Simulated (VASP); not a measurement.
These are PBE GGA, VASP's PBE PAW potentials (set 64) (plane waves; VASP 6.6.1) values and carry that method's errors.

VASP input:

**INCAR**
```
SYSTEM = CdZn35O36
PREC = Normal
ENCUT = 400
EDIFF = 1E-5
NELM = 100
ALGO = Fast
LREAL = Auto
LASPH = .TRUE.
ISMEAR = 0
SIGMA = 0.05
GGA = PE
LMAXMIX = 4
LWAVE = .TRUE.
LCHARG = .FALSE.
NELMIN = 4
ISYM = 0
NELECT = 650.0
IBRION = 2
ISIF = 2
NSW = 60
EDIFFG = -0.03
```

### POSCAR
```
CdZn35O36
1
    4.9323206973    -8.5430314063     0.0000000000
    4.9323206973     8.5430314063     0.0000000000
    0.0000000000     0.0000000000    10.5847754337
Zn O Cd
35 36 1
Direct
  0.2222220000   0.1111110000   0.2500000000
  0.1111110000   0.2222220000   0.0000000000
  0.2222220000   0.1111110000   0.7500000000
  0.1111110000   0.2222220000   0.5000000000
  0.2222220000   0.4444440000   0.2500000000
  0.1111110000   0.5555560000   0.0000000000
  0.2222220000   0.4444440000   0.7500000000
  0.1111110000   0.5555560000   0.5000000000
  0.2222220000   0.7777780000   0.2500000000
  0.1111110000   0.8888890000   0.0000000000
  0.2222220000   0.7777780000   0.7500000000
  0.1111110000   0.8888890000   0.5000000000
  0.5555560000   0.1111110000   0.2500000000
  0.4444440000   0.2222220000   0.0000000000
  0.5555560000   0.1111110000   0.7500000000
  0.4444440000   0.2222220000   0.5000000000
  0.5555560000   0.4444440000   0.2500000000
  0.4444440000   0.5555560000   0.0000000000
  0.5555560000   0.4444440000   0.7500000000
  0.5555560000   0.7777780000   0.2500000000
  0.4444440000   0.8888890000   0.0000000000
  0.5555560000   0.7777780000   0.7500000000
  0.4444440000   0.8888890000   0.5000000000
  0.8888890000   0.1111110000   0.2500000000
  0.7777780000   0.2222220000   0.0000000000
  0.8888890000   0.1111110000   0.7500000000
  0.7777780000   0.2222220000   0.5000000000
  0.8888890000   0.4444440000   0.2500000000
  0.7777780000   0.5555560000   0.0000000000
  0.8888890000   0.4444440000   0.7500000000
  0.7777780000   0.5555560000   0.5000000000
  0.8888890000   0.7777780000   0.2500000000
  0.7777780000   0.8888890000   0.0000000000
  0.8888890000   0.7777780000   0.7500000000
  0.7777780000   0.8888890000   0.5000000000
  0.2222220000   0.1111110000   0.4410000000
  0.1111110000   0.2222220000   0.1910000000
  0.2222220000   0.1111110000   0.9410000000
  0.1111110000   0.2222220000   0.6910000000
  0.2230370000   0.4445880000   0.4365480000
  0.1111110000   0.5555560000   0.1910000000
  0.2222220000   0.4444440000   0.9410000000
  0.1111110000   0.5555560000   0.6910000000
  0.2222220000   0.7777780000   0.4410000000
  0.1111110000   0.8888890000   0.1910000000
  0.2222220000   0.7777780000   0.9410000000
  0.1111110000   0.8888890000   0.6910000000
  0.5555560000   0.1111110000   0.4410000000
  0.4444440000   0.2222220000   0.1910000000
  0.5555560000   0.1111110000   0.9410000000
  0.4444440000   0.2222220000   0.6910000000
  0.5520270000   0.4441260000   0.4382520000
  0.4444440000   0.5555560000   0.1910000000
  0.5555560000   0.4444440000   0.9410000000
  0.4470010000   0.5578400000   0.6929260000
  0.5553270000   0.7725700000   0.4416310000
  0.4444440000   0.8888890000   0.1910000000
  0.5555560000   0.7777780000   0.9410000000
  0.4444440000   0.8888890000   0.6910000000
  0.8888890000   0.1111110000   0.4410000000
  0.7777780000   0.2222220000   0.1910000000
  0.8888890000   0.1111110000   0.9410000000
  0.7777780000   0.2222220000   0.6910000000
  0.8888890000   0.4444440000   0.4410000000
  0.7777780000   0.5555560000   0.1910000000
  0.8888890000   0.4444440000   0.9410000000
  0.7777780000   0.5555560000   0.6910000000
  0.8888890000   0.7777780000   0.4410000000
  0.7777780000   0.8888890000   0.1910000000
  0.8888890000   0.7777780000   0.9410000000
  0.7777780000   0.8888890000   0.6910000000
  0.4398020000   0.5552580000   0.4992950000
```

**KPOINTS**
```
Automatic mesh
0
Gamma
1 1 1
0 0 0
```

POTCAR, in this order: Zn O Cd (PBE.64 set). Program: vasp_gam.

Output

**OSZICAR**
```
...
RMM:   9    -0.315115694674E+03   -0.16000E-05   -0.18436E-04   695   0.216E-02    0.161E-02
RMM:  10    -0.315115697088E+03   -0.24146E-05   -0.39201E-05   545   0.105E-02
   2 F= -.31511570E+03 E0= -.31511570E+03  d E =-.111488E+01
       N       E                     dE             d eps       ncg     rms          rms(c)
DAV:   1    -0.315115576902E+03    0.11777E-03   -0.75051E-02   840   0.442E-01    0.808E-02
RMM:   2    -0.315115754741E+03   -0.17784E-03   -0.19282E-03   777   0.731E-02    0.508E-02
RMM:   3    -0.315115765965E+03   -0.11224E-04   -0.22463E-04   689   0.274E-02    0.176E-02
RMM:   4    -0.315115766489E+03   -0.52349E-06   -0.28923E-05   522   0.101E-02
   3 F= -.31511577E+03 E0= -.31511577E+03  d E =-.111495E+01
       N       E                     dE             d eps       ncg     rms          rms(c)
DAV:   1    -0.315161279209E+03   -0.45513E-01   -0.54216E+01   800   0.130E+01    0.150E+00
RMM:   2    -0.315228466078E+03   -0.67187E-01   -0.75665E-01   780   0.169E+00    0.942E-01
RMM:   3    -0.315233056208E+03   -0.45901E-02   -0.94474E-02   780   0.610E-01    0.445E-01
RMM:   4    -0.315232812614E+03    0.24359E-03   -0.13256E-02   803   0.255E-01    0.252E-01
RMM:   5    -0.315232629543E+03    0.18307E-03   -0.29523E-03   783   0.120E-01    0.877E-02
RMM:   6    -0.315232698313E+03   -0.68770E-04   -0.88451E-04   800   0.532E-02    0.400E-02
RMM:   7    -0.315232701566E+03   -0.32538E-05   -0.18850E-04   769   0.293E-02    0.205E-02
RMM:   8    -0.315232706620E+03   -0.50532E-05   -0.51790E-05   585   0.115E-02
   4 F= -.31523271E+03 E0= -.31523271E+03  d E =-.116940E+00
       N       E                     dE             d eps       ncg     rms          rms(c)
DAV:   1    -0.315232003877E+03    0.69769E-03   -0.92261E+00   832   0.536E+00    0.579E-01
RMM:   2    -0.315243037747E+03   -0.11034E-01   -0.12499E-01   780   0.684E-01    0.357E-01
RMM:   3    -0.315243787352E+03   -0.74960E-03   -0.15400E-02   780   0.244E-01    0.174E-01
RMM:   4    -0.315243717222E+03    0.70130E-04   -0.20024E-03   798   0.932E-02    0.981E-02
RMM:   5    -0.315243691009E+03    0.26213E-04   -0.50328E-04   779   0.470E-02    0.301E-02
RMM:   6    -0.315243704650E+03   -0.13641E-04   -0.15395E-04   748   0.221E-02    0.160E-02
RMM:   7    -0.315243705058E+03   -0.40796E-06   -0.27755E-05   512   0.107E-02
   5 F= -.31524371E+03 E0= -.31524371E+03  d E =-.127939E+00
       N       E                     dE             d eps       ncg     rms          rms(c)
DAV:   1    -0.315243789529E+03   -0.84880E-04   -0.72253E+00   808   0.509E+00    0.525E-01
RMM:   2    -0.315259268211E+03   -0.15479E-01   -0.16799E-01   780   0.849E-01    0.389E-01
RMM:   3    -0.315260339337E+03   -0.10711E-02   -0.21421E-02   780   0.315E-01    0.195E-01
RMM:   4    -0.315260218110E+03    0.12123E-03   -0.23076E-03   788   0.113E-01    0.143E-01
RMM:   5    -0.315260109099E+03    0.10901E-03   -0.66240E-04   780   0.598E-02    0.644E-02
RMM:   6    -0.315260125530E+03   -0.16431E-04   -0.19561E-04   757   0.260E-02    0.351E-02
RMM:   7    -0.315260117155E+03    0.83757E-05   -0.45296E-05   562   0.143E-02
   6 F= -.31526012E+03 E0= -.31526012E+03  d E =-.164121E-01
       N       E                     dE             d eps       ncg     rms          rms(c)
DAV:   1    -0.315256585040E+03    0.35405E-02   -0.31791E+00   808   0.338E+00    0.342E-01
RMM:   2    -0.315263424835E+03   -0.68398E-02   -0.74064E-02   780   0.564E-01    0.255E-01
RMM:   3    -0.315263893396E+03   -0.46856E-03   -0.94484E-03   780   0.209E-01    0.131E-01
RMM:   4    -0.315263835422E+03    0.57974E-04   -0.10246E-03   788   0.748E-02    0.952E-02
RMM:   5    -0.315263784618E+03    0.50805E-04   -0.30025E-04   780   0.401E-02    0.438E-02
RMM:   6    -0.315263792192E+03   -0.75740E-05   -0.88112E-05   711   0.175E-02
   7 F= -.31526379E+03 E0= -.31526379E+03  d E =-.200871E-01
       N       E                     dE             d eps       ncg     rms          rms(c)
DAV:   1    -0.315263529019E+03    0.25560E-03   -0.12851E-01   872   0.681E-01    0.765E-02
RMM:   2    -0.315263824737E+03   -0.29572E-03   -0.31927E-03   780   0.117E-01    0.565E-02
RMM:   3    -0.315263844729E+03   -0.19992E-04   -0.40495E-04   761   0.434E-02    0.285E-02
RMM:   4    -0.315263842912E+03    0.18170E-05   -0.46992E-05   638   0.160E-02
   8 F= -.31526384E+03 E0= -.31526384E+03  d E =-.201379E-01
       N       E                     dE             d eps       ncg     rms          rms(c)
DAV:   1    -0.315264733672E+03   -0.88894E-03   -0.29705E+00   816   0.326E+00    0.263E-01
RMM:   2    -0.315268658572E+03   -0.39249E-02   -0.42805E-02   780   0.432E-01    0.174E-01
RMM:   3    -0.315268882557E+03   -0.22398E-03   -0.51400E-03   780   0.156E-01    0.934E-02
RMM:   4    -0.315268847290E+03    0.35267E-04   -0.59215E-04   783   0.579E-02    0.563E-02
RMM:   5    -0.315268828132E+03    0.19158E-04   -0.16199E-04   778   0.300E-02    0.224E-02
RMM:   6    -0.315268832631E+03   -0.44991E-05   -0.47884E-05   606   0.133E-02
   9 F= -.31526883E+03 E0= -.31526883E+03  d E =-.498972E-02
       N       E                     dE             d eps       ncg     rms          rms(c)
DAV:   1    -0.315267591619E+03    0.12365E-02   -0.16261E+00   824   0.241E+00    0.195E-01
RMM:   2    -0.315269781467E+03   -0.21898E-02   -0.23832E-02   780   0.322E-01    0.129E-01
RMM:   3    -0.315269904412E+03   -0.12294E-03   -0.28358E-03   780   0.116E-01    0.698E-02
RMM:   4    -0.315269885058E+03    0.19354E-04   -0.33001E-04   784   0.431E-02    0.420E-02
RMM:   5    -0.315269874742E+03    0.10316E-04   -0.90616E-05   731   0.222E-02    0.167E-02
RMM:   6    -0.315269877293E+03   -0.25513E-05   -0.26697E-05   506   0.994E-03
  10 F= -.31526988E+03 E0= -.31526988E+03  d E =-.603438E-02
       N       E                     dE             d eps       ncg     rms          rms(c)
DAV:   1    -0.315269579344E+03    0.29540E-03   -0.15039E+00   808   0.231E+00    0.187E-01
RMM:   2    -0.315271874208E+03   -0.22949E-02   -0.24893E-02   780   0.322E-01    0.124E-01
RMM:   3    -0.315272021149E+03   -0.14694E-03   -0.30822E-03   780   0.118E-01    0.634E-02
RMM:   4    -0.315272009899E+03    0.11250E-04   -0.31496E-04   777   0.404E-02    0.472E-02
RMM:   5    -0.315271997617E+03    0.12282E-04   -0.94712E-05   709   0.215E-02    0.173E-02
RMM:   6    -0.315271999880E+03   -0.22621E-05   -0.23554E-05   496   0.969E-03
  11 F= -.31527200E+03 E0= -.31527200E+03  d E =-.212259E-02
       N       E                     dE             d eps       ncg     rms          rms(c)
DAV:   1    -0.315270707580E+03    0.12900E-02   -0.11134E+00   808   0.199E+00    0.162E-01
RMM:   2    -0.315272427118E+03   -0.17195E-02   -0.18631E-02   780   0.278E-01    0.108E-01
RMM:   3    -0.315272535071E+03   -0.10795E-03   -0.22981E-03   780   0.102E-01    0.564E-02
RMM:   4    -0.315272525867E+03    0.92050E-05   -0.23718E-04   769   0.352E-02    0.412E-02
RMM:   5    -0.315272516694E+03    0.91730E-05   -0.71213E-05   692   0.189E-02
  12 F= -.31527252E+03 E0= -.31527252E+03  d E =-.263940E-02
       N       E                     dE             d eps       ncg     rms          rms(c)
DAV:   1    -0.315271201226E+03    0.13246E-02   -0.16972E+00   808   0.243E+00    0.192E-01
RMM:   2    -0.315273806771E+03   -0.26055E-02   -0.28157E-02   780   0.339E-01    0.993E-02
RMM:   3    -0.315273977309E+03   -0.17054E-03   -0.35034E-03   780   0.126E-01    0.570E-02
RMM:   4    -0.315273970970E+03    0.63397E-05   -0.37995E-04   775   0.429E-02    0.397E-02
RMM:   5    -0.315273958128E+03    0.12841E-04   -0.10339E-04   717   0.226E-02    0.132E-02
RMM:   6    -0.315273960705E+03   -0.25767E-05   -0.26834E-05   513   0.104E-02
  13 F= -.31527396E+03 E0= -.31527396E+03  d E =-.144401E-02
```

### OUTCAR
```
------------------------ aborting loop because EDIFF is reached ----------------------------------------
  FORCE on cell =-STRESS in cart. coord.  units (eV):
  Direction    XX          YY          ZZ          XY          YZ          ZX
  --------------------------------------------------------------------------------------
  Total        4.5709865      5.0481038      2.4677309     -0.0124762      0.0000340      0.0200186
  in kB        8.2100455      9.0670061      4.4323436     -0.0224088      0.0000611      0.0359557
  external PRESSURE =       7.2364651 kB  Pullay stress =       0.0000000 kB
  volume of cell :      892.02
      direct lattice vectors                 reciprocal lattice vectors
     4.932320697 -8.543031406  0.000000000     0.101372159 -0.058527234  0.000000000
     4.932320697  8.543031406  0.000000000     0.101372159  0.058527234  0.000000000
     0.000000000  0.000000000 10.584775434     0.000000000  0.000000000  0.094475316
  FREE ENERGIE OF THE ION-ELECTRON SYSTEM (eV)
  ---------------------------------------------------
  free  energy   TOTEN  =      -315.2739607049 eV

  energy  without entropy=     -315.2739607049  energy(sigma->0) =     -315.27396070

 reached required accuracy - stopping structural energy minimisation
```
(Selected blocks of OUTCAR.)

**CONTCAR**
```
CdZn35O36
   1.00000000000000
     4.9323206972999998   -8.5430314063000008    0.0000000000000000
     4.9323206972999998    8.5430314063000008    0.0000000000000000
     0.0000000000000000    0.0000000000000000   10.5847754337000008
  Zn              O               Cd
    35    36     1
Direct
     0.2220307081856962    0.1107843805613885    0.2509059803532284
     0.1100544015973022    0.2201033793402672    0.0003330777193846
     0.2221954038891188    0.1109704417951396    0.7505668078321319
     0.1079850875199827    0.2188450542586827    0.5008773630943100
     0.2191768707687876    0.4429172936412827    0.2454480034421476
     0.1100199893463313    0.5566039770460388    0.0003280070881853
     0.2184482836504012    0.4426298938679192    0.7550803235245245
     0.1077971770610620    0.5557273197064261    0.5008605484732414
     0.2221198522562604    0.7778824214263660    0.2508818455828741
     0.1111294330077600    0.8888723231588036    0.0013295539911915
     0.2222602912059294    0.7778835748014903    0.7505947709769645
     0.1111571897983766    0.8887723717634730    0.5009844846964261
     0.5557359356134267    0.1111955861795077    0.2508169552535181
     0.4435094875889147    0.2202612954735157    0.0005611019920873
     0.5560273863474853    0.1113597189131188    0.7506932744855709
     0.4440094005738978    0.2189723625143483    0.5010131895475358
     0.5568616449623736    0.4429291031015878    0.2459847799391442
     0.4445830321658642    0.5557184126670195    0.9999235897577413
     0.5575066810582000    0.4425702372317930    0.7549189629175694
     0.5570391092776706    0.7805741356036073    0.2462040196167358
     0.4435480676897007    0.8898977571319527    0.0006829975300370
     0.5576203437798936    0.7816675776642266    0.7549007237473387
     0.4441738982492937    0.8916279616010044    0.5010510379242272
     0.8887693421865313    0.1111661869071799    0.2508444141852977
     0.7777628858397926    0.2222152494963986    0.0010318679696760
     0.8888379073753377    0.1114632009347475    0.7506147451729065
     0.7777238565328154    0.2221159857211326    0.5001247392165873
     0.8887671613812660    0.4443100131042592    0.2507943015808905
     0.7797182617486360    0.5565025830040959    0.0006025125143412
     0.8887208523804119    0.4440541515789383    0.7505631989499958
     0.7803064227281432    0.5558026486036134    0.5010264654477823
     0.8892019119815278    0.7779267833857280    0.2509064746355599
     0.7797857414815362    0.8899157738049793    0.0006151229443006
     0.8891123419119098    0.7778583996602348    0.7506841487368803
     0.7806903135825881    0.8912515832686335    0.5011377073960894
     0.2219995112237636    0.1108845971223185    0.4403953328789216
     0.1100767076275584    0.2198281297214609    0.1888118081926891
     0.2218642512333336    0.1102093549903442    0.9394177106525449
     0.1112638678171042    0.2223684377698041    0.6902895523820184
     0.2016202323523996    0.4341844312608087    0.4327081889750037
     0.1101314635959277    0.5569248095921326    0.1887635682982610
     0.2203336418052492    0.4434855991468515    0.9440625515786816
     0.1111512225666166    0.5556068153012484    0.6903398859758195
     0.2221746746500895    0.7777121686535003    0.4403755506357899
     0.1111281577110586    0.8888404498003083    0.1902081575215077
     0.2219346935979983    0.7782773866052263    0.9394498593523699
     0.1111362652859078    0.8888633331402347    0.6900432544719232
     0.5561907398730291    0.1114038971449322    0.4394397224193044
     0.4430302475302720    0.2199622356482789    0.1890048259365328
     0.5562568541198171    0.1114569251130894    0.9395279846857174
     0.4444949142413973    0.2222222113437132    0.6904336624138980
     0.5648304462387418    0.4346127825295100    0.4332248462048648
     0.4443208644402538    0.5555315555920030    0.1913678228869351
     0.5564958976638148    0.4435084191282876    0.9439428621817584
     0.4444723464683684    0.5556362432601262    0.7101567630237594
     0.5650716540535174    0.7968911127235290    0.4334053199903795
     0.4432006130753288    0.8897170569474406    0.1890956758772832
     0.5566376499769956    0.7797775543348408    0.9439076594752632
     0.4445854236831205    0.8889889385255364    0.6904820202546728
     0.8881393247397545    0.1109979236173066    0.4394743954941830
     0.7777976263651230    0.2222329357737093    0.1898506870688762
     0.8884966642191087    0.1114283803359636    0.9394057521686410
     0.7778234277841647    0.2222451216789751    0.6896926593507867
     0.8879854764940504    0.4436359639730844    0.4394029104064732
     0.7798353969907700    0.5568960920896591    0.1890254903516432
     0.8884480864500944    0.4437061370254752    0.9394090280491740
     0.7778095277488554    0.5556403792910423    0.6904515698952268
     0.8890848611822817    0.7777948554685278    0.4403948794170973
     0.7799603001423369    0.8897520171717486    0.1890647718985273
     0.8897542067306106    0.7781789869908882    0.9395529902883906
     0.7779543512428905    0.8889911549980261    0.6904992675014943
     0.4430937343540668    0.5548604672711719    0.5016859136072418
```

At this cut-off the stress carries a Pulay error, which pulls relaxed volumes low. The cell is charged, with a uniform compensating background. The supercell is sampled at Γ alone, which is coarse: total energies, pressure and levels can be off, energies of defects by several tenths of an eV.

The cell is a supercell with a defect, built from ZnO (wurtzite): Cd_Zn, charge -2. Cd has the same valence as Zn, so the two added electrons sit at the bottom of the conduction band and not in a deep level of the defect: this is not a true charge state of an isolated Cd_Zn. The run is not spin-polarised, so no state with unpaired spins was tried.
